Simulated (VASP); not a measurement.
# Si2GeC: structure and properties in VASP, part 2 of 6

What structure does Si2GeC take at this level, and what are its properties? The cell is invented: it takes the structure of COD entry 1011031, SiC (space group 216 there), with some of its atoms replaced by other elements, volume scaled by an estimate. It may not be a known or stable phase.

VASP 6.6.1, plane waves and PAW; the level of theory is named at each step.

Still holding for the runs below: The k-mesh is coarse for a metal.

So far. Step 2 (Rough relaxation of the start cell): It ends with a largest force of 0.015 eV/Å and a pressure of -0.24 GPa.

### Step 3. Relaxing cell and atoms (r2SCAN)

Level of this step: r2SCAN; plane waves and PAW (Ge_d, Si, C); invented cell (VASP).

Properties are meant for the cell that this level of theory prefers, so cell and atoms are relaxed first (ISIF = 3) until forces and stress are small; EDIFFG sets the threshold.

INCAR

```
SYSTEM = Si2GeC
PREC = Accurate
ENCUT = 520
EDIFF = 1E-06
NELM = 100
ISMEAR = 0
SIGMA = 0.05
LREAL = .FALSE.
ALGO = Normal
METAGGA = R2SCAN
LASPH = .TRUE.
NBANDS = 19
LORBIT = 11
LWAVE = .FALSE.
LCHARG = .FALSE.
KPAR = 2
IBRION = 2
NSW = 60
ISIF = 3
EDIFFG = -0.01
```

POSCAR

```
Si2GeC
1.0
    3.4421038146      0.0000000000      0.0000000000
    0.0000000000      3.4421038146      0.0000000000
    0.0000000000      0.0000000000      5.0718260071
Ge Si C
1 2 1
Direct
    0.5000000000      0.5000000000      0.0000000000
    0.0000000000      0.5000000000      0.3027097198
    0.5000000000      0.0000000000      0.6972902802
    0.0000000000      0.0000000000      0.5000000000
```

KPOINTS

```
Automatic mesh
0
Gamma
7 7 5
0 0 0
```

PAW data sets: Ge_d, Si and C (PBE family, release 64).

Run with:

```
> mpirun -np 2 vasp_std
```

The log of the run:

```text
[banner, memory and clock lines left out]
running    2 mpi-ranks, on    1 nodes
 distrk:  each k-point on    1 cores,    2 groups
 distr:  one band on    1 cores,    1 groups

 POSCAR found type information on POSCAR GeSiC
 POSCAR found :  3 types and       4 ions
 [... a notice as in an earlier step ...]

 LDA part: xc-table for (None), standard interpolation
 POSCAR, INCAR and KPOINTS ok, starting setup
 FFT: planning ... GRIDC
 FFT: planning ... GRID_SOFT
 FFT: planning ... GRID
 WAVECAR not read
 entering main loop
       N       E                     dE             d eps       ncg     rms          rms(c)
DAV:   1     0.155550632789E+03    0.15555E+03   -0.13119E+04  1287   0.263E+03
DAV:   2    -0.199340085293E+02   -0.17548E+03   -0.16898E+03  1187   0.586E+02
DAV:   3    -0.437802651185E+02   -0.23846E+02   -0.23457E+02  1378   0.125E+02
DAV:   4    -0.446588230007E+02   -0.87856E+00   -0.87499E+00  1434   0.247E+01
DAV:   5    -0.446760826051E+02   -0.17260E-01   -0.17244E-01  1404   0.400E+00    0.924E+00
DAV:   6    -0.400646362405E+02    0.46114E+01   -0.41383E+00  1360   0.123E+01    0.538E+00
DAV:   7    -0.401162986299E+02   -0.51662E-01   -0.72912E-01  1435   0.555E+00    0.292E+00
DAV:   8    -0.401201957850E+02   -0.38972E-02   -0.79479E-02  1445   0.183E+00    0.500E-01
DAV:   9    -0.401205946123E+02   -0.39883E-03   -0.13879E-02  1530   0.965E-01    0.141E-01
DAV:  10    -0.401208013913E+02   -0.20678E-03   -0.19107E-03  1525   0.314E-01    0.738E-02
DAV:  11    -0.401208120400E+02   -0.10649E-04   -0.50101E-04  1524   0.142E-01    0.192E-02
DAV:  12    -0.401208059839E+02    0.60561E-05   -0.75885E-05  1295   0.542E-02    0.806E-03
DAV:  13    -0.401208073989E+02   -0.14150E-05   -0.10105E-05  1396   0.224E-02    0.511E-03
DAV:  14    -0.401208074847E+02   -0.85771E-07   -0.97385E-07   720   0.830E-03
   1 F= -.40120807E+02 E0= -.40120359E+02  d E =-.401208E+02
 curvature:   0.00 expect dE= 0.000E+00 dE for cont linesearch  0.000E+00
 trial: gam= 0.00000 g(F)=  0.167E-02 g(S)=  0.703E-03 ort = 0.000E+00 (trialstep = 0.100E+01)
 search vector abs. value=  0.237E-02
 bond charge predicted
       N       E                     dE             d eps       ncg     rms          rms(c)
DAV:   1    -0.401228825830E+02   -0.20752E-02   -0.48648E-02  1426   0.208E+00    0.216E-01
DAV:   2    -0.401224026709E+02    0.47991E-03   -0.27242E-03  1536   0.597E-01    0.129E-01
DAV:   3    -0.401221017377E+02    0.30093E-03   -0.86463E-04  1664   0.426E-01    0.259E-02
DAV:   4    -0.401220879885E+02    0.13749E-04   -0.12587E-04  1500   0.125E-01    0.189E-02
DAV:   5    -0.401220873456E+02    0.64287E-06   -0.15271E-05  1460   0.405E-02    0.834E-03
DAV:   6    -0.401220876995E+02   -0.35387E-06   -0.14659E-06   741   0.192E-02
   2 F= -.40122088E+02 E0= -.40121574E+02  d E =-.128021E-02
[...]
3 F= -.40122117E+02 E0= -.40121597E+02  d E =-.130926E-02
 curvature:  -0.55 expect dE=-0.147E-04 dE for cont linesearch -0.803E-07
 ZBRENT: interpolating
 opt :   1.1432  next Energy=   -40.122117 (dE=-0.131E-02)
 bond charge predicted
       N       E                     dE             d eps       ncg     rms          rms(c)
DAV:   1    -0.401221164583E+02    0.69188E-06   -0.26628E-05  1392   0.484E-02    0.496E-03
DAV:   2    -0.401221160255E+02    0.43288E-06   -0.13452E-06   760   0.161E-02
   4 F= -.40122116E+02 E0= -.40121597E+02  d E =-.130854E-02
 curvature:  -0.64 expect dE=-0.693E-05 dE for cont linesearch -0.176E-06
 trial: gam=-0.00621 g(F)=  0.163E-05 g(S)=  0.913E-05 ort = 0.255E-04 (trialstep = 0.103E+01)
 search vector abs. value=  0.105E-04
 reached required accuracy - stopping structural energy minimisation
```

It took 85 s on 2 MPI ranks of AMD EPYC 9R45, shared host; peak memory 0.34 GiB; 2.8 min of CPU time.

From OUTCAR (step 3):

```text
  LATTYP: Found a simple tetragonal cell.
 ALAT       =     3.4421038146
 C/A-ratio  =     1.4734668913

The static configuration has the point symmetry D_2d.

 Found     30 irreducible k-points:

   k-points           NKPTS =     30   k-points in BZ     NKDIM =     30   number of bands    NBANDS=     19

   dimension x,y,z NGX =    28 NGY =   28 NGZ =   40
   dimension x,y,z NGXF=    56 NGYF=   56 NGZF=   80

   ENCUT  =  520.0 eV  38.22 Ry    6.18 a.u.   6.40  6.40  9.43*2*pi/ulx,y,z

   NELECT =      26.0000    total number of electrons

 E-fermi :   7.4940

 k-point     1 :       0.0000    0.0000    0.0000
  band No.  band energies     occupation
    ...
      8      -1.6460      2.00000
      9       2.6502      2.00000
     10       2.6502      2.00000
     11       6.4940      2.00000
     12       6.7615      2.00000
     13       7.7548      0.00000
     14       7.7548      0.00000
     15       8.9489      0.00000
     16      11.2413      0.00000
     17      11.2413      0.00000
    ...

 k-point     2 :       0.1429    0.0000    0.0000
  band No.  band energies     occupation
    ...
      9       1.7236      2.00000
     10       2.7892      2.00000
     11       5.9009      2.00000
     12       6.1011      2.00000
     13       7.4689      1.52214
     14       7.7159      0.00000
     15       9.9904      0.00000
     16      11.1459      0.00000
     17      11.4371      0.00000
     18      11.9335      0.00000
    ...

  Total        0.0123710      0.0123710     -0.0212430      0.0000000      0.0000000      0.0000000
  in kB        0.3292457      0.3292457     -0.5653657      0.0000000      0.0000000      0.0000000
  external PRESSURE =       0.0310419 kB  Pullay stress =       0.0000000 kB

  energy-cutoff  :      520.00
  volume of cell :       60.20
      direct lattice vectors                 reciprocal lattice vectors
     3.448622648  0.000000000  0.000000000     0.289970838  0.000000000  0.000000000
     0.000000000  3.448622648 -0.000000000     0.000000000  0.289970838  0.000000000
    -0.000000000 -0.000000000  5.061806644     0.000000000  0.000000000  0.197557922

 POSITION                                       TOTAL-FORCE (eV/Angst)
 -----------------------------------------------------------------------------------
      1.72431      1.72431     -0.00000        -0.000000     -0.000000      0.000000
     -0.00000      1.72431      1.52501        -0.000000     -0.000000      0.004111
      1.72431      3.44862      3.53679         0.000000      0.000000     -0.004111
     -0.00000     -0.00000      2.53090        -0.000000      0.000000      0.000000
 -----------------------------------------------------------------------------------
    total drift:                                0.000000      0.000000      0.000000

  FREE ENERGIE OF THE ION-ELECTRON SYSTEM (eV)
  ---------------------------------------------------
  free  energy   TOTEN  =       -40.1221160255 eV

  energy  without entropy=      -40.1210774556  energy(sigma->0) =      -40.12159674

 total charge
# of ion       s       p       d       tot
------------------------------------------
    1        1.100   1.580  10.046  12.726
    2        0.719   0.923   0.000   1.642
    3        0.719   0.923   0.000   1.642
    4        0.844   1.522   0.000   2.366
--------------------------------------------------
tot          3.382   4.949  10.046  18.377

[... 2 parts as in an earlier step ...]

[... 7 further parts left out ...]
```

Step by step:

```csv
step,energy less that of the first step (eV),largest force (eV/Å),pressure (GPa),volume (Å³)
1,0.0000,0.1316,0.12,60.09
2,-0.0013,0.0104,0.01,60.19
3,-0.0013,0.0070,-0.04,60.20
4,-0.0013,0.0041,0.00,60.20
```

```csv
"conventional cell, symmetrised",before,after,change
a (Å),3.442,3.449,+0.2 %
b (Å),3.442,3.449,+0.2 %
c (Å),5.072,5.062,-0.2 %
volume (Å³/atom),15.02,15.05,+0.2 %
```

The relaxed structure:

```xyz
4
Lattice="3.4486 0.0000 0.0000 0.0000 3.4486 0.0000 0.0000 0.0000 5.0618" Properties=species:S:1:pos:R:3 pbc="T T T"
Ge    1.7243    1.7243    0.0000
Si    0.0000    1.7243    1.5250
Si    1.7243    0.0000    3.5368
C     0.0000    0.0000    2.5309
```

Numbers from this step:

```yaml
irreducible_k_points: 30
free_energy_toten: -40.12 eV
energy_at_zero_smearing: -40.12 eV
fermi_energy: 7.494 eV
pressure: 0.003104 GPa
scf_cycles_over_all_ionic_steps: 26
```

It ends with a largest force of 0.004 eV/Å and a pressure of 0.00 GPa.

### Step 4. Density, ELF and potential (r2SCAN)

The relaxed cell gets a fresh self-consistent run, on a basis set for its own volume, to fix the density and to check the remaining stress.

INCAR, as its differences from that of step 3:

```diff
@@ -14,7 +14,5 @@
 LWAVE = .FALSE.
-LCHARG = .FALSE.
-KPAR = 2
-IBRION = 2
-NSW = 60
-ISIF = 3
-EDIFFG = -0.01
+LCHARG = .TRUE.
+ISIF = 2
+LELF = .TRUE.
+LVHAR = .TRUE.
```

POSCAR

```
Si2GeC
1.0
    3.4486226477      0.0000000000      0.0000000000
    0.0000000000      3.4486226477      0.0000000000
    0.0000000000      0.0000000000      5.0618066443
Ge Si C
1 2 1
Direct
    0.5000000000      0.5000000000      0.0000000000
    0.0000000000      0.5000000000      0.3012787091
    0.5000000000      0.0000000000      0.6987212909
    0.0000000000      0.0000000000      0.5000000000
```

KPOINTS is that of step 3.

Run with:

```
> mpirun -np 2 vasp_std
```

The log of the run:

```text
[banner, memory and clock lines left out]
running    2 mpi-ranks, on    1 nodes
 distrk:  each k-point on    2 cores,    1 groups
 distr:  one band on    1 cores,    2 groups

 POSCAR found type information on POSCAR GeSiC
 POSCAR found :  3 types and       4 ions
 [... a notice as in an earlier step ...]

 LDA part: xc-table for (None), standard interpolation
|                                                                             |
|           W    W    AA    RRRRR   N    N  II  N    N   GGGG   !!!           |
|           W    W   A  A   R    R  NN   N  II  NN   N  G    G  !!!           |
|           W    W  A    A  R    R  N N  N  II  N N  N  G       !!!           |
|           W WW W  AAAAAA  RRRRR   N  N N  II  N  N N  G  GGG   !            |
|           WW  WW  A    A  R   R   N   NN  II  N   NN  G    G                |
|           W    W  A    A  R    R  N    N  II  N    N   GGGG   !!!           |
|                                                                             |
|     The number of bands has been changed from the values supplied in        |
|     The orbitals not found in the WAVECAR file will be initialized with     |
|     random numbers, which is usually adequate. For correlated               |
|     calculations, however, you should redo the groundstate calculation.     |
|     I found NBANDS = 19. Now, NBANDS = 20.                                  |
|                                                                             |

 POSCAR, INCAR and KPOINTS ok, starting setup
 FFT: planning ... GRIDC
 FFT: planning ... GRID_SOFT
 FFT: planning ... GRID
 WAVECAR not read
 entering main loop
       N       E                     dE             d eps       ncg     rms          rms(c)
DAV:   1     0.156131263065E+03    0.15613E+03   -0.13033E+04  1432   0.250E+03
DAV:   2    -0.194773035323E+02   -0.17561E+03   -0.16760E+03  1292   0.590E+02
DAV:   3    -0.437405944490E+02   -0.24263E+02   -0.23939E+02  1436   0.120E+02
DAV:   4    -0.446455896521E+02   -0.90500E+00   -0.90345E+00  1516   0.245E+01
DAV:   5    -0.446636268347E+02   -0.18037E-01   -0.18034E-01  1464   0.393E+00    0.922E+00
DAV:   6    -0.400657091392E+02    0.45979E+01   -0.37388E+00  1400   0.116E+01    0.537E+00
DAV:   7    -0.401181463376E+02   -0.52437E-01   -0.73500E-01  1488   0.539E+00    0.293E+00
DAV:   8    -0.401225858671E+02   -0.44395E-02   -0.83516E-02  1536   0.182E+00    0.463E-01
DAV:   9    -0.401218366190E+02    0.74925E-03   -0.20080E-02  1680   0.113E+00    0.158E-01
DAV:  10    -0.401220884147E+02   -0.25180E-03   -0.16132E-03  1320   0.255E-01    0.873E-02
DAV:  11    -0.401221728018E+02   -0.84387E-04   -0.35207E-04  1612   0.114E-01    0.295E-02
DAV:  12    -0.401221509546E+02    0.21847E-04   -0.10868E-04  1624   0.559E-02    0.869E-03
DAV:  13    -0.401221532402E+02   -0.22856E-05   -0.11414E-05  1364   0.263E-02    0.301E-03
DAV:  14    -0.401221534737E+02   -0.23351E-06   -0.96692E-07   828   0.682E-03
   1 F= -.40122153E+02 E0= -.40121634E+02  d E =-.103835E-02
```

It took 41 s on 2 MPI ranks; peak memory 0.27 GiB.

Parts of OUTCAR (step 4):

```text
  LATTYP: Found a simple tetragonal cell.
 ALAT       =     3.4486226477
 C/A-ratio  =     1.4677763158

The static configuration has the point symmetry D_2d.

 Found     30 irreducible k-points:

   k-points           NKPTS =     30   k-points in BZ     NKDIM =     30   number of bands    NBANDS=     20

   ENCUT  =  520.0 eV  38.22 Ry    6.18 a.u.   6.41  6.41  9.41*2*pi/ulx,y,z

   NELECT =      26.0000    total number of electrons

 E-fermi :   7.4939

 k-point     1 :       0.0000    0.0000    0.0000
  band No.  band energies     occupation
    ...
      8      -1.6461      2.00000
      9       2.6505      2.00000
     10       2.6505      2.00000
     11       6.4941      2.00000
     12       6.7616      2.00000
     13       7.7547      0.00000
     14       7.7547      0.00000
     15       8.9490      0.00000
     16      11.2412      0.00000
     17      11.2412      0.00000
    ...

 k-point     2 :       0.1429    0.0000    0.0000
  band No.  band energies     occupation
    ...
      9       1.7238      2.00000
     10       2.7894      2.00000
     11       5.9009      2.00000
     12       6.1010      2.00000
     13       7.4689      1.51979
     14       7.7158      0.00000
     15       9.9904      0.00000
     16      11.1458      0.00000
     17      11.4370      0.00000
     18      11.9334      0.00000
    ...

  Total        0.0380642      0.0380642     -0.0061759      0.0000000      0.0000000      0.0000000
  in kB        1.0130493      1.0130493     -0.1643660      0.0000000      0.0000000      0.0000000
  external PRESSURE =       0.6205775 kB  Pullay stress =       0.0000000 kB

  energy-cutoff  :      520.00
  volume of cell :       60.20
      direct lattice vectors                 reciprocal lattice vectors
     3.448622648  0.000000000  0.000000000     0.289970838  0.000000000  0.000000000
     0.000000000  3.448622648  0.000000000     0.000000000  0.289970838  0.000000000
     0.000000000  0.000000000  5.061806644     0.000000000  0.000000000  0.197557922

 POSITION                                       TOTAL-FORCE (eV/Angst)
 -----------------------------------------------------------------------------------
      1.72431      1.72431      0.00000        -0.000000     -0.000000      0.000000
      0.00000      1.72431      1.52501         0.000000      0.000000      0.004031
      1.72431      0.00000      3.53679        -0.000000      0.000000     -0.004031
      0.00000      0.00000      2.53090        -0.000000      0.000000      0.000000
 -----------------------------------------------------------------------------------
    total drift:                                0.000000      0.000000     -0.000000

  FREE ENERGIE OF THE ION-ELECTRON SYSTEM (eV)
  ---------------------------------------------------
  free  energy   TOTEN  =       -40.1221534737 eV

  energy  without entropy=      -40.1211151204  energy(sigma->0) =      -40.12163430

[... 4 parts as in an earlier step ...]

[... 6 further parts left out ...]
```

This step gave:

* SCF cycles: 14
* bands: 20
* pressure: 0.06206 GPa

Valence electrons inside each PAW sphere by angular momentum. Sphere charges, by row:

```csv
atom,s (e),p (e),d (e),tot (e)
Ge1,1.1,1.58,10.05,12.73
Si2,0.719,0.923,0,1.642
Si3,0.719,0.923,0,1.642
C4,0.844,1.522,0,2.366
```

ELF in the ac plane at fractional y = 0.000, with atoms of Si and C within 0.2 Å of it. It is the smooth field of the valence electrons, not physical close to the nuclei.

Ten even steps from '0' (0.02) to '9' (0.91), each cell a mean:
```
00013455542100
00024566653100
00124566654210
11233344333321
44443211124544
77776300136777
88998620379998
78999842589998
35899853689985
02788754578861
24676532357763
67764211135677
88752100013578
76531000001357
44210000000134
11000000000011
00000000000000
00000000000000
00000111110000
00001233321000
```
Columns run along a (3.4 Å), rows up along c (5.1 Å). Atoms in or near the plane, at fractional coordinates: Si at (0.50, 0.70), C at (0.00, 0.50).

Valence density in the ac plane at fractional y = 0.000, with atoms of Si and C within 0.2 Å of it. It is the smooth field of the valence electrons, not physical close to the nuclei.

Values in e/Å³, 20 rows by 14 columns, each cell a mean:
```
 0.0  0.0  0.1  0.1  0.1  0.2  0.2  0.3  0.2  0.2  0.1  0.1  0.1  0.0
 0.0  0.0  0.1  0.1  0.2  0.3  0.3  0.4  0.3  0.2  0.2  0.1  0.1  0.0
 0.1  0.1  0.1  0.1  0.2  0.3  0.4  0.4  0.4  0.3  0.2  0.1  0.1  0.1
 0.1  0.1  0.1  0.2  0.3  0.3  0.3  0.3  0.3  0.3  0.3  0.2  0.1  0.1
 0.2  0.2  0.2  0.3  0.3  0.2  0.1  0.0  0.1  0.3  0.3  0.3  0.2  0.2
 0.3  0.3  0.4  0.4  0.4  0.2  0.0 -0.1  0.0  0.3  0.4  0.4  0.4  0.3
 0.7  0.7  0.6  0.6  0.5  0.4  0.1  0.0  0.1  0.4  0.6  0.6  0.6  0.7
 1.3  1.2  1.0  0.8  0.6  0.5  0.3  0.2  0.3  0.5  0.7  0.8  1.1  1.2
 1.6  1.6  1.3  0.9  0.6  0.5  0.3  0.3  0.4  0.5  0.7  1.0  1.4  1.6
 1.3  1.5  1.3  0.8  0.5  0.4  0.3  0.2  0.3  0.4  0.6  1.0  1.4  1.5
 1.5  1.5  1.1  0.6  0.4  0.2  0.2  0.1  0.2  0.2  0.4  0.7  1.2  1.5
 1.4  1.2  0.8  0.4  0.2  0.1  0.1  0.1  0.1  0.2  0.3  0.5  0.9  1.2
 0.8  0.7  0.5  0.3  0.1  0.1  0.1  0.1  0.1  0.1  0.2  0.3  0.5  0.7
 0.4  0.3  0.2  0.2  0.1  0.1  0.0  0.0  0.0  0.1  0.1  0.2  0.3  0.4
 0.2  0.2  0.1  0.1  0.1  0.0  0.0  0.0  0.0  0.0  0.1  0.1  0.1  0.2
 0.1  0.1  0.1  0.1  0.1  0.0  0.0  0.0  0.0  0.0  0.1  0.1  0.1  0.1
 0.1  0.1  0.1  0.1  0.0  0.0  0.1  0.1  0.0  0.0  0.0  0.1  0.1  0.1
 0.0  0.0  0.0  0.0  0.1  0.1  0.1  0.1  0.1  0.1  0.1  0.0  0.0  0.0
 0.0  0.0  0.0  0.1  0.1  0.1  0.1  0.1  0.1  0.1  0.1  0.1  0.0  0.0
 0.0  0.0  0.0  0.1  0.1  0.1  0.2  0.2  0.1  0.1  0.1  0.1  0.0  0.0
```
Columns run along a (3.4 Å), rows up along c (5.1 Å). Atoms in or near the plane, at fractional coordinates: Si at (0.50, 0.70), C at (0.00, 0.50).

Electrostatic potential energy in the ac plane at fractional y = 0.000, with atoms of Si and C within 0.2 Å of it. With pseudopotentials it is smooth inside the atoms' cores, unlike the true potential.

Values in eV, 20 rows by 14 columns, each cell a mean:
```
  3   3   2   2   1   0  -1  -1   0   0   1   2   2   3
  3   2   2   1  -1  -3  -5  -5  -5  -3  -1   1   2   3
  2   2   1  -2  -5 -10 -17 -20 -15  -9  -4  -1   1   2
  2   2   0  -5 -14 -32 -52 -58 -49 -28 -10  -4   0   2
  2   1  -2  -7 -26 -58 -78 -81 -76 -52 -19  -5  -1   1
  0   0  -3  -9 -33 -69 -81 -81 -81 -62 -24  -6  -2   0
 -5  -4  -4  -8 -28 -63 -79 -80 -78 -56 -21  -6  -4  -5
-33 -24 -11  -8 -16 -38 -61 -69 -57 -33 -12  -8 -13 -27
-37 -42 -26  -8  -8 -16 -27 -32 -25 -14  -8 -11 -31 -42
 -8 -36 -35  -9  -5  -6  -9 -10  -8  -5  -5 -14 -40 -31
-31 -43 -29  -6  -2  -1  -2  -3  -2  -1  -2 -10 -34 -41
-38 -30 -13  -3   0   1   1   1   1   1   0  -4 -16 -33
-11  -7  -3   0   2   2   2   2   2   2   1   0  -4  -8
 -1   0   1   2   2   3   3   2   3   3   2   2   1   0
  2   2   2   2   3   3   3   3   3   3   3   2   2   2
  2   2   2   3   3   3   3   3   3   3   3   3   2   2
  2   2   3   3   3   3   2   2   3   3   3   3   3   2
  3   3   3   3   3   3   2   2   2   3   3   3   3   3
  3   3   3   3   3   2   2   2   2   2   3   3   3   3
  3   3   3   3   2   2   1   1   1   2   2   3   3   3
```
Columns run along a (3.4 Å; values clipped at the 3rd and 97th percentile), rows up along c (5.1 Å). Atoms in or near the plane, at fractional coordinates: Si at (0.50, 0.70), C at (0.00, 0.50).

In this run the pressure is 0.06 GPa, small enough to go on; single stress components reach 0.10 GPa.

(Continued in part 3 of 6.)

[Lines on the potential files, build, host, timing and source positions are cut from VASP's logs without a mark.]

[Logs are printed without paths, hosts, clocks, repeated set-up lines and the standing remarks that a program may print on its own settings, such as how far it seeks lower states.]

[Hosts, paths, dates, database ids (printed as entryN), source tags and the programs' standing remarks are cut or masked in the printed files.]

[A measured line is paired with the nearest computed mode of its activity, which favours agreement.]

[In band tables of VASP the shares of atoms and orbitals are scaled to a sum of 1 inside the atoms' spheres.]
